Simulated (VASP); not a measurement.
# HfCdO3 (Pm-3m) in VASP: notebook, part 2 of 2

VASP 6.6.1.

### Step 3. Single point, PBEsol

This run uses another cell than the first one, of 13.39 Å³/atom.

INCAR

```
PREC = Accurate
ENCUT = 600
EDIFF = 1E-6
ISMEAR = -1
SIGMA = 0.01
LREAL = F
LASPH = T
NELM = 120
ALGO = Normal
ISIF = 2
LWAVE = F
LCHARG = T
GGA = PS
LELF = T
LVHAR = T
NBANDS = 28
GGA_COMPAT = F
```

KPOINTS

```
Automatic mesh
0
Gamma
  4 4 4
```

POSCAR

```
HfCdO3
1.0
    4.0608266817      0.0000000000      0.0000000000
    0.0000000000      4.0608266817      0.0000000000
    0.0000000000      0.0000000000      4.0608266817
Hf Cd O
1 1 3
Direct
    0.0000000000      0.0000000000      0.0000000000
    0.5000000000      0.5000000000      0.5000000000
    0.5000000000      0.5000000000      0.0000000000
    0.0000000000      0.5000000000      0.5000000000
    0.5000000000      0.0000000000      0.5000000000
```

Potentials or basis: VASP PAW PBE potentials, release 64 (Hf_pv, Cd, O).

Started as:

```sh
$ cat potpaw_PBE.64/Hf_pv/POTCAR potpaw_PBE.64/Cd/POTCAR potpaw_PBE.64/O/POTCAR > POTCAR
$ mpirun -np 1 vasp_std > vasp.out
```

OUTCAR:

```text
PREC = Accurate
   ENCUT = 600
   EDIFF = 1E-6
   ISMEAR = -1
   LREAL = F
   LASPH = T
   NELM = 120
   ISIF = 2
   GGA = PS

 ion  position               nearest neighbor table
   1  0.000  0.000  0.000-   3 2.87   4 2.87   5 2.87   4 2.87   5 2.87   3 2.87   4 2.87   4 2.87
                             3 2.87   5 2.87   5 2.87   3 2.87   2 3.52   2 3.52   2 3.52   2 3.52
   2  0.500  0.500  0.500-   3 2.03   4 2.03   5 2.03   3 2.03   5 2.03   4 2.03   1 3.52   1 3.52
                             1 3.52   1 3.52   1 3.52   1 3.52   1 3.52   1 3.52
   3  0.500  0.500  0.000-   2 2.03   2 2.03   1 2.87   1 2.87   1 2.87   1 2.87
   4  0.000  0.500  0.500-   2 2.03   2 2.03   1 2.87   1 2.87   1 2.87   1 2.87
   5  0.500  0.000  0.500-   2 2.03   2 2.03   1 2.87   1 2.87   1 2.87   1 2.87

  LATTYP: Found a simple cubic cell.
 ALAT       =     4.0608266817

  Lattice vectors:

 A1 = (   4.0608266817,   0.0000000000,   0.0000000000)
 A2 = (   0.0000000000,   4.0608266817,   0.0000000000)
 A3 = (   0.0000000000,   0.0000000000,   4.0608266817)

Analysis of symmetry for initial positions (statically):
=====================================================================
 Subroutine PRICEL returns:
 Original cell was already a primitive cell.

 Routine SETGRP: Setting up the symmetry group for a
 simple cubic supercell.

 Subroutine GETGRP returns: Found 48 space group operations
 (whereof 48 operations were pure point group operations)
 out of a pool of 48 trial point group operations.

The static configuration has the point symmetry O_h .

Analysis of symmetry for dynamics (positions and initial velocities):
=====================================================================
 Subroutine PRICEL returns:
 Original cell was already a primitive cell.

 Routine SETGRP: Setting up the symmetry group for a
 simple cubic supercell.

 Subroutine GETGRP returns: Found 48 space group operations
 (whereof 48 operations were pure point group operations)
 out of a pool of 48 trial point group operations.

The dynamic configuration has the point symmetry O_h .

 Subroutine INISYM returns: Found 48 space group operations
 (whereof 48 operations are pure point group operations),
 and found     1 'primitive' translations

----------------------------------------------------------------------------------------

                                     Primitive cell

  volume of cell :      66.9643

  direct lattice vectors                    reciprocal lattice vectors
     4.060826682  0.000000000  0.000000000     0.246255277  0.000000000  0.000000000
     0.000000000  4.060826682  0.000000000     0.000000000  0.246255277  0.000000000
     0.000000000  0.000000000  4.060826682     0.000000000  0.000000000  0.246255277

  length of vectors
     4.060826682  4.060826682  4.060826682     0.246255277  0.246255277  0.246255277

  position of ions in fractional coordinates (direct lattice)
     0.000000000  0.000000000  0.000000000
     0.500000000  0.500000000  0.500000000
     0.500000000  0.500000000  0.000000000
     0.000000000  0.500000000  0.500000000
     0.500000000  0.000000000  0.500000000

  ion indices of the primitive-cell ions
   primitive index   ion index
                 1           1
[... 29 lines left out ...]
 Found     10 irreducible k-points:

 Following reciprocal coordinates:
            Coordinates               Weight
  0.000000  0.000000  0.000000      1.000000
  0.250000  0.000000  0.000000      6.000000
  0.500000  0.000000  0.000000      3.000000
  0.250000  0.250000  0.000000     12.000000
  0.500000  0.250000  0.000000     12.000000
  0.500000  0.500000  0.000000      3.000000
  0.250000  0.250000  0.250000      8.000000
  0.500000  0.250000  0.250000     12.000000
  0.500000  0.500000  0.250000      6.000000
  0.500000  0.500000  0.500000      1.000000
   k-points           NKPTS =     10   k-points in BZ     NKDIM =     10   number of bands    NBANDS=     28
   number of dos      NEDOS =    301   number of ions     NIONS =      5
   total plane-waves  NPLWV =  32768
   dimension x,y,z NGX =    32 NGY =   32 NGZ =   32
   dimension x,y,z NGXF=    64 NGYF=   64 NGZF=   64
   ions per type =               1   1   3
   NGX,Y,Z   is equivalent  to a cutoff of  13.10, 13.10, 13.10 a.u.
   NGXF,Y,Z  is equivalent  to a cutoff of  26.20, 26.20, 26.20 a.u.
 SYSTEM =  unknown system
   PREC   = accura    normal or accurate (medium, high low for compatibility)
   ISTART =      0    job   : 0-new  1-cont  2-samecut
   ICHARG =      2    charge: 1-file 2-atom 10-const
   ISPIN  =      1    spin polarized calculation?
   LNONCOLLINEAR =      F non collinear calculations
   LSORBIT =      F    spin-orbit coupling
   LASPH  =      T    aspherical Exc in radial PAW
   ENCUT  =  600.0 eV  44.10 Ry    6.64 a.u.   8.11  8.11  8.11*2*pi/ulx,y,z
   NELM   =    120;   NELMIN=  2; NELMDL= -5     # of ELM steps
   EDIFF  = 0.1E-05   stopping-criterion for ELM
   LREAL  =      F    real-space projection
   EDIFFG = 0.1E-04   stopping-criterion for IOM
   NSW    =      0    number of steps for IOM
   IBRION =     -1    ionic relax: 0-MD 1-quasi-New 2-CG
   NFREE  =      0    steps in history (QN), initial steepest desc. (CG)
   ISIF   =      2    stress and relaxation
   ISYM   =      2    0-nonsym 1-usesym 2-fastsym
   POTIM  = 0.5000    time-step for ionic-motion
   TEBEG  =    0.0;   TEEND  =   0.0 temperature during run
   PSTRESS=    0.0 pullay stress
   NELECT =      40.0000    total number of electrons
   NUPDOWN=      -1.0000    fix difference up-down
   EMIN   =  10.00;   EMAX   =-10.00  energy-range for DOS
   EFERMI =   0.00;   METHOD = LEGACY
   ISMEAR =    -1;   SIGMA  =   0.01  broadening in eV -4-tet -1-fermi 0-gaus
   EFERMI_NEDOS =   21; number of points for ismear=-14 and -15
   IALGO  =     38    algorithm
   IMIX   =      4    mixing-type and parameters
     AMIX     =   0.40;   BMIX     =  1.00
     AMIX_MAG =   1.60;   BMIX_MAG =  1.00
  volume/ion in A,a.u.               =      13.39        90.38
  Fermi-wavevector in a.u.,A,eV,Ry     =   1.378734  2.605429 25.863403  1.900906
  Thomas-Fermi vector in A             =   2.503768
   LORBIT       =      0    0 simple, 1 ext, 2 COOP (PROOUT), +10 PAW based schemes
   GGA     = PS    functional components
   LHFCALC =     F    Hartree Fock is set to
   AEXX    =    0.0000 exact exchange contribution
   IVDW    =     0    specifies the selected vdW correction
   LEPSILON=     F    determine dielectric tensor
   LRPA    =     F    only Hartree local field effects (RPA)
 non-spin polarized calculation
  energy-cutoff  :      600.00
  volume of cell :       66.96
 maximum number of plane-waves:      2272
   NGX = 17   NGY = 17   NGZ = 17

 number of electron      40.0000010 magnetization

 Free energy of the ion-electron system (eV)
  ---------------------------------------------------
  ext. energy  EPLUGINS =         0.00000000
  ---------------------------------------------------
  free energy    TOTEN  =       -29.92908609 eV

  energy without entropy =      -29.92752428  energy(sigma->0) =      -29.92830519

 E-fermi :   4.2142     XC(G=0): -11.4296

 val. band max:        4.1966276860   @ k =   0.5000   0.5000   0.5000
 cond. band min:       4.2557971716   @ k =   0.2500   0.2500   0.0000
 fundamental gap:      0.0591694856
 Fermi energy:         4.2142084743

 k-point     1 :       0.0000    0.0000    0.0000
  band No.  band energies     occupation
      1     -29.9544      2.00000
      2     -29.9544      2.00000
      3     -29.9544      2.00000
      4     -15.1907      2.00000
      5     -14.0403      2.00000
      6     -14.0403      2.00000
[... 299 lines left out ...]
     27      12.1490      0.00000
     28      12.1490      0.00000

------------------------ aborting loop because EDIFF is reached ----------------------------------------

  FORCE on cell =-STRESS in cart. coord.  units (eV):
  Direction    XX          YY          ZZ          XY          YZ          ZX
  --------------------------------------------------------------------------------------
  -------------------------------------------------------------------------------------
  Total        0.0796928      0.0796928      0.0796928      0.0000000      0.0000000     -0.0000000
  in kB        1.9067179      1.9067179      1.9067179      0.0000000      0.0000000     -0.0000000
  external PRESSURE =       1.9067179 kB  Pullay stress =       0.0000000 kB

 VOLUME and BASIS-vectors are now :
 -----------------------------------------------------------------------------
  energy-cutoff  :      600.00
  volume of cell :       66.96
      direct lattice vectors                 reciprocal lattice vectors
     4.060826682  0.000000000  0.000000000     0.246255277  0.000000000  0.000000000
     0.000000000  4.060826682  0.000000000     0.000000000  0.246255277  0.000000000
     0.000000000  0.000000000  4.060826682     0.000000000  0.000000000  0.246255277

 POSITION                                       TOTAL-FORCE (eV/Angst)
 -----------------------------------------------------------------------------------
      0.00000      0.00000      0.00000         0.000000      0.000000      0.000000
      2.03041      2.03041      2.03041         0.000000      0.000000      0.000000
      2.03041      2.03041      0.00000         0.000000      0.000000      0.000000
      0.00000      2.03041      2.03041         0.000000      0.000000      0.000000
      2.03041      0.00000      2.03041         0.000000      0.000000      0.000000
 -----------------------------------------------------------------------------------
    total drift:                                0.000000     -0.000000     -0.000000

  FREE ENERGIE OF THE ION-ELECTRON SYSTEM (eV)
  ---------------------------------------------------
  free  energy   TOTEN  =       -29.9290860924 eV

  energy  without entropy=      -29.9275242806  energy(sigma->0) =      -29.92830519
```

stdout:

```text
POSCAR found type information on POSCAR HfCdO
 POSCAR found :  3 types and       5 ions
 scaLAPACK will be used
 -----------------------------------------------------------------------------
|                                                                             |
|                                                                             |
|     You enforced a specific xc type in the INCAR file but a different       |
|     I HOPE YOU KNOW WHAT YOU ARE DOING!                                     |
|                                                                             |
 -----------------------------------------------------------------------------

 LDA part: xc-table for (Slater+PW92), standard interpolation
 POSCAR, INCAR and KPOINTS ok, starting setup
 FFT: planning ... GRIDC
 FFT: planning ... GRID_SOFT
 FFT: planning ... GRID
 WAVECAR not read
 entering main loop
```

Wall time 71 s (1 thread of Intel Xeon 8259CL, shared host); peak memory 0.19 GiB.

What came out:

```yaml
Free_energy: -29.9291 eV
Pressure: 0.2 GPa
Band_gap_on_the_k_mesh: zero (bands 20 and 21 overlap by 1.61 eV)
```

Caveat: the k points lie up to 0.39 Å⁻¹ apart, too coarse for converged energies and pressures of a metal; the PAW data sets were made with another functional, which shifts forces and pressure a little; spin-orbit coupling is left out, which moves the levels of the heavy elements.

The gap in the log of VASP goes by the Fermi energy; the results here count the filled bands.